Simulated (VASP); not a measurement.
Input:

```yaml
crystal:
  lattice:
    - [3.56409, 0.00000, 0.00000]
    - [0.00000, 3.56409, 0.00000]
    - [0.00000, 0.00000, 3.56409]
  atoms:
    - { symbol: Al, position: [0.00000, 0.00000, 0.01403] }
    - { symbol: Ni, position: [0.00000, 0.50000, 0.50000], spin: 0.3 }
    - { symbol: Ni, position: [0.50000, 0.00000, 0.50000], spin: 0.3 }
    - { symbol: Ni, position: [0.50000, 0.50000, 0.00000], spin: 0.3 }
```

Calculation: PBE GGA, VASP's PBE PAW potentials (set 64) (plane waves; VASP). Numerical set-up: 480 eV cut-off, 8×8×8 Γ-centred mesh, first-order Methfessel-Paxton smearing of 0.10 eV, potentials Al Ni.

Which forces act on the atoms, in eV/Å?

| atom | Fx | Fy | Fz |
|---|---|---|---|
| Al1 | 0.000 | 0.000 | -0.381 |
| Ni2 | 0.000 | 0.000 | 0.199 |
| Ni3 | 0.000 | 0.000 | 0.199 |
| Ni4 | 0.000 | 0.000 | -0.017 |

Give the stress tensor in GPa (positive for a compressed cell).

```
0.58  0.00  0.00
0.00  0.58  0.00
0.00  0.00  0.59
```
The pressure is its mean diagonal, 0.59 GPa.

The compound is Ni3Al in the L1_2 structure. This cell was strained or had an atom moved on purpose.
